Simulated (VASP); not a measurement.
A VASP calculation is set up with these files.

### INCAR
```
SYSTEM = PtTe2
PREC = Accurate
ENCUT = 400
EDIFF = 1E-6
NELM = 100
ALGO = Normal
LREAL = .FALSE.
LASPH = .TRUE.
ISMEAR = 1
SIGMA = 0.1
GGA = PE
LMAXMIX = 6
LWAVE = .FALSE.
LCHARG = .FALSE.
ISIF = 2
```

POSCAR:
```
PtTe2
1
    3.8839004100    -6.7271127948     0.0000000000
    3.8839004100     6.7271127948     0.0000000000
    0.0000000000     0.0000000000    10.0615186800
Te Pt
2 1
Direct
  0.3333330000   0.6666670000   0.2540000000
  0.6666670000   0.3333330000   0.7460000000
  0.0000000000   0.0000000000   0.0000000000
```

KPOINTS:
```
Automatic mesh
0
Gamma
3 3 2
0 0 0
```

POTCAR, in this order: Te Pt (PBE.64 set). Program: vasp_std.

Output of the run:

**standard output**
```
 POSCAR found type information on POSCAR TePt
 POSCAR found :  2 types and       3 ions
 Reading from existing POTCAR
 Reading from existing POTCAR
 LDA part: xc-table for (Slater+PW92), standard interpolation
 POSCAR, INCAR and KPOINTS ok, starting setup
 WAVECAR not read
 entering main loop
       N       E                     dE             d eps       ncg     rms          rms(c)
DAV:   1     0.108945914795E+03    0.10895E+03   -0.51581E+03   180   0.781E+02
DAV:   2     0.135006666762E+02   -0.95445E+02   -0.94151E+02   304   0.124E+02
DAV:   3    -0.491289863635E+00   -0.13992E+02   -0.13284E+02   257   0.515E+01
DAV:   4    -0.114743141617E+01   -0.65614E+00   -0.60905E+00   188   0.989E+00
DAV:   5    -0.116729371148E+01   -0.19862E-01   -0.19824E-01   238   0.249E+00    0.233E+00
DAV:   6    -0.393184688331E+01   -0.27646E+01   -0.10176E+00   180   0.760E+00    0.155E+01
DAV:   7    -0.113600664191E+01    0.27958E+01   -0.72097E-01   180   0.362E+00    0.176E+00
DAV:   8    -0.111994369451E+01    0.16063E-01   -0.20152E-02   194   0.908E-01    0.124E+00
DAV:   9    -0.112244237728E+01   -0.24987E-02   -0.14936E-03   194   0.297E-01    0.141E+00
DAV:  10    -0.111569706197E+01    0.67453E-02   -0.60786E-03   180   0.624E-01    0.932E-01
DAV:  11    -0.111634136935E+01   -0.64431E-03   -0.96040E-03   194   0.394E-01    0.983E-01
DAV:  12    -0.112155109810E+01   -0.52097E-02   -0.57021E-03   180   0.396E-01    0.211E+00
DAV:  13    -0.111391861961E+01    0.76325E-02   -0.12444E-02   180   0.376E-01    0.620E-01
DAV:  14    -0.111389191504E+01    0.26705E-04   -0.43466E-04   180   0.144E-01    0.459E-01
DAV:  15    -0.111354693330E+01    0.34498E-03   -0.67895E-05   194   0.584E-02    0.301E-01
DAV:  16    -0.111339828375E+01    0.14865E-03   -0.27014E-04   187   0.860E-02    0.209E-01
DAV:  17    -0.111329480854E+01    0.10348E-03   -0.57624E-05   180   0.550E-02    0.164E-02
DAV:  18    -0.111330426254E+01   -0.94540E-05   -0.27807E-06   146   0.112E-02    0.627E-02
DAV:  19    -0.111329381959E+01    0.10443E-04   -0.44786E-06   172   0.143E-02    0.196E-02
DAV:  20    -0.111329323738E+01    0.58221E-06   -0.58832E-07   146   0.493E-03
   1 F= -.11132932E+01 E0= -.10980226E+01  d E =-.458119E-01
```

### OUTCAR
```
------------------------ aborting loop because EDIFF is reached ----------------------------------------
  FORCE on cell =-STRESS in cart. coord.  units (eV):
  Direction    XX          YY          ZZ          XY          YZ          ZX
  --------------------------------------------------------------------------------------
  Total       -2.2377311     -2.2377311     -1.5866670      0.0000000      0.0000000      0.0000000
  in kB       -6.8191173     -6.8191172     -4.8351064      0.0000000      0.0000000      0.0000000
  external PRESSURE =      -6.1577803 kB  Pullay stress =       0.0000000 kB
  volume of cell :      525.76
      direct lattice vectors                 reciprocal lattice vectors
     3.883900410 -6.727112795  0.000000000     0.128736566 -0.074326091  0.000000000
     3.883900410  6.727112795  0.000000000     0.128736566  0.074326091  0.000000000
     0.000000000  0.000000000 10.061518680     0.000000000  0.000000000  0.099388575
  FREE ENERGIE OF THE ION-ELECTRON SYSTEM (eV)
  ---------------------------------------------------
  free  energy   TOTEN  =        -1.1132932374 eV

  energy  without entropy=       -1.0674813692  energy(sigma->0) =       -1.09802261
```
(Selected blocks of OUTCAR.)

The run ends quietly. Is anything wrong with it?

The cause: the lattice was typed in bohr, and VASP reads ångström. The run ends without an error. Against the sound run, the energy per atom (σ→0) increases by 4.155 eV/atom; the pressure falls by 0.07 GPa; the volume grows by 570 %. To mend it, correct POSCAR, correct KPOINTS.
POSCAR:
```
PtTe2
1
    2.0553000000    -3.5598840000     0.0000000000
    2.0553000000     3.5598840000     0.0000000000
    0.0000000000     0.0000000000     5.3244000000
Te Pt
2 1
Direct
  0.3333330000   0.6666670000   0.2540000000
  0.6666670000   0.3333330000   0.7460000000
  0.0000000000   0.0000000000   0.0000000000
```
KPOINTS:
```
Automatic mesh
0
Gamma
7 7 5
0 0 0
```
The mended run (PBE GGA, plane waves, VASP's PBE PAW potentials (set 64)) converges, and its OSZICAR ends with
```
   1 F= -.13564918E+02 E0= -.13564356E+02  d E =-.168548E-02
```

The compound is PtTe2 in the 1T layered structure. The cell was not relaxed at this level.
